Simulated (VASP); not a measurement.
A convergence study with VASP on SrO (space group no. 225 when undisturbed): a few settings are varied, all else stays as given below, so the limit is that of these other settings. One atom is moved off its site, so that forces are finite.

```xyz
2
Lattice="0.0000 2.5671 2.5671 2.5671 0.0000 2.5671 2.5671 2.5671 0.0000" Properties=species:S:1:pos:R:3 pbc="T T T"
Sr     0.0000     0.0000     0.0500
O      2.5671     2.5671     2.5671
```

Calculation: PBEsol GGA, VASP's PBE PAW potentials (set 64) (plane waves; VASP). The last row used: 400 eV cut-off, 8×8×8 Γ-centred mesh, Fermi-Dirac smearing of 0.020 eV, potentials Sr_sv O.

E is the energy extrapolated to zero smearing, not the free energy. Gaps are read on the run's mesh, which can miss a band edge.

| setting | E (eV/atom) | pressure (GPa) | gap on the mesh (eV) | irreducible k-points |
|---|---|---|---|---|
| SIGMA = 1.0 | -6.1536 | -0.81 | 3.454 | 59 |
| SIGMA = 0.5 | -6.3094 | -2.97 | 3.196 | 59 |
| SIGMA = 0.2 | -6.3248 | -3.03 | 3.169 | 59 |
| SIGMA = 0.1 | -6.3248 | -3.03 | 3.168 | 59 |
| SIGMA = 0.02 | -6.3248 | -3.03 | 3.168 | 59 |

VASP warned of too few bands at SIGMA = 1.0.

Left out are rungs that failed or repeat a setting and relaxations that didn't move; long series are thinned to 24 rows.

The structure is a typed SrO crystal (space group no. 225). The cell was not relaxed at this level, it is distorted from the ideal structure.
